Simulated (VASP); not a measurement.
Computed with LDA (Ceperley-Alder, Perdew-Zunger), VASP's LDA PAW potentials (set 64) (plane waves; VASP).

Input for VASP

INCAR:
```
ISMEAR = -5
PREC = Accurate
NELM = 100
ALGO = Normal   ! blocked Davidson
SYSTEM = HgSe
LORBIT = 11
LASPH = .True.   ! aspherical one-centre terms
ISIF = 2   ! forces and stress, cell fixed
LWAVE = .False.
NEDOS = 601
LMAXMIX = 6
LREAL = .False.
EDIFF = 1E-7
LCHARG = .True.
ENCUT = 400
```

**KPOINTS**
```
Regular mesh
0
Gamma
12 12 12
0 0 0
```

POSCAR:
```
HgSe
1
    0.0000000000     3.0400000000     3.0400000000
    3.0400000000     0.0000000000     3.0400000000
    3.0400000000     3.0400000000     0.0000000000
Hg Se
1 1
Direct
  0.0000000000   0.0000000000   0.0000000000
  0.2500000000   0.2500000000   0.2500000000
```

POTCAR, in this order: Hg Se (LDA.64 set). Program: vasp_std.

The resulting files:

File OSZICAR:
```
       N       E                     dE             d eps       ncg     rms          rms(c)
DAV:   1     0.960682225286E+02    0.96068E+02   -0.75322E+03  1904   0.100E+03
DAV:   2    -0.191576555082E+01   -0.97984E+02   -0.93671E+02  2137   0.257E+02
DAV:   3    -0.578461868477E+01   -0.38689E+01   -0.38569E+01  2197   0.528E+01
DAV:   4    -0.580343113847E+01   -0.18812E-01   -0.18811E-01  2052   0.376E+00
DAV:   5    -0.580354445776E+01   -0.11332E-03   -0.11332E-03  2182   0.269E-01    0.844E+00
DAV:   6    -0.551401677636E+01    0.28953E+00   -0.59834E-01  2529   0.123E+01    0.639E+00
DAV:   7    -0.549784857393E+01    0.16168E-01   -0.12850E-01  1977   0.305E+00    0.267E+00
DAV:   8    -0.549444737201E+01    0.34012E-02   -0.18035E-02  1952   0.197E+00    0.214E-01
DAV:   9    -0.549411934430E+01    0.32803E-03   -0.18685E-03  2177   0.703E-01    0.617E-02
DAV:  10    -0.549410439272E+01    0.14952E-04   -0.12293E-04  1982   0.122E-01    0.306E-02
DAV:  11    -0.549410713229E+01   -0.27396E-05   -0.55015E-05  2082   0.104E-01    0.253E-02
DAV:  12    -0.549410331123E+01    0.38211E-05   -0.12887E-05  2052   0.561E-02    0.566E-03
DAV:  13    -0.549410336731E+01   -0.56077E-07   -0.70996E-07  1927   0.620E-03
   1 F= -.54941034E+01 E0= -.54941034E+01  d E =0.000000E+00
```

File OUTCAR:
```
------------------------ aborting loop because EDIFF is reached ----------------------------------------
  FORCE on cell =-STRESS in cart. coord.  units (eV):
  Direction    XX          YY          ZZ          XY          YZ          ZX
  --------------------------------------------------------------------------------------
  Total       -0.0058607     -0.0058607     -0.0058607      0.0000000      0.0000000      0.0000000
  in kB       -0.1671126     -0.1671126     -0.1671126      0.0000000      0.0000000      0.0000000
  external PRESSURE =      -0.1671126 kB  Pullay stress =       0.0000000 kB
  volume of cell :       56.19
      direct lattice vectors                 reciprocal lattice vectors
     0.000000000  3.040000000  3.040000000    -0.164473684  0.164473684  0.164473684
     3.040000000  0.000000000  3.040000000     0.164473684 -0.164473684  0.164473684
     3.040000000  3.040000000  0.000000000     0.164473684  0.164473684 -0.164473684
  FREE ENERGIE OF THE ION-ELECTRON SYSTEM (eV)
  ---------------------------------------------------
  free  energy   TOTEN  =        -5.4941033673 eV

  energy  without entropy=       -5.4941033673  energy(sigma->0) =       -5.49410337

 total charge

# of ion       s       p       d       tot
------------------------------------------
    1        0.720   0.421   9.381  10.522
    2        1.468   2.297   0.037   3.802
--------------------------------------------------
tot          2.189   2.718   9.418  14.324
```
(Selected blocks of OUTCAR.)

### OUTCAR
```
 val. band max:        1.6306160994   @ k =   0.0000   0.0000   0.0000

 cond. band min:       1.6306161363   @ k =   0.0000   0.0000   0.0000


 Fermi energy:         1.6310205574

 k-point     1 :       0.0000    0.0000    0.0000
  band No.  band energies     occupation
      1     -11.8833      2.00000
      2      -5.5799      2.00000
      3      -5.5799      2.00000
      4      -5.5799      2.00000
      5      -4.8306      2.00000
      6      -4.8306      2.00000
      7       0.5222      2.00000
      8       1.6306      2.00000
      9       1.6306      2.00000
     10       1.6306      0.00000
     11       7.0172      0.00000
     12       7.0172      0.00000
     13       7.0172      0.00000

 k-point     2 :       0.0833    0.0000    0.0000
  band No.  band energies     occupation
      1     -11.8527      2.00000
      2      -5.5698      2.00000
      3      -5.5658      2.00000
      4      -5.5658      2.00000
      5      -4.8321      2.00000
      6      -4.8321      2.00000
      7       0.0771      2.00000
      8       1.5553      2.00000
      9       1.5553      2.00000
     10       1.9452     -0.00000
     11       6.7868      0.00000
     12       7.1214      0.00000
     13       7.1214      0.00000

 k-point     3 :       0.1667    0.0000    0.0000
  band No.  band energies     occupation
      1     -11.7675      2.00000
      2      -5.5283      2.00000
      3      -5.5283      2.00000
      4      -5.5266      2.00000
      5      -4.8336      2.00000
      6      -4.8336      2.00000
      7      -0.7576      2.00000
      8       1.3592      2.00000
      9       1.3592      2.00000
     10       2.3622      0.00000
     11       6.5898      0.00000
     12       7.3730      0.00000
     13       7.3730      0.00000

 k-point     4 :       0.2500    0.0000    0.0000
  band No.  band energies     occupation
      1     -11.6482      2.00000
      2      -5.4811      2.00000
      3      -5.4811      2.00000
...
```

For a metal the tetrahedron method with Blöchl corrections gives inexact stress and forces. Unless said otherwise, spin-orbit coupling is left out, though it shifts the bands of the heavy elements here.

The compound is HgSe in the zinc blende structure. The cell was not relaxed at this level.
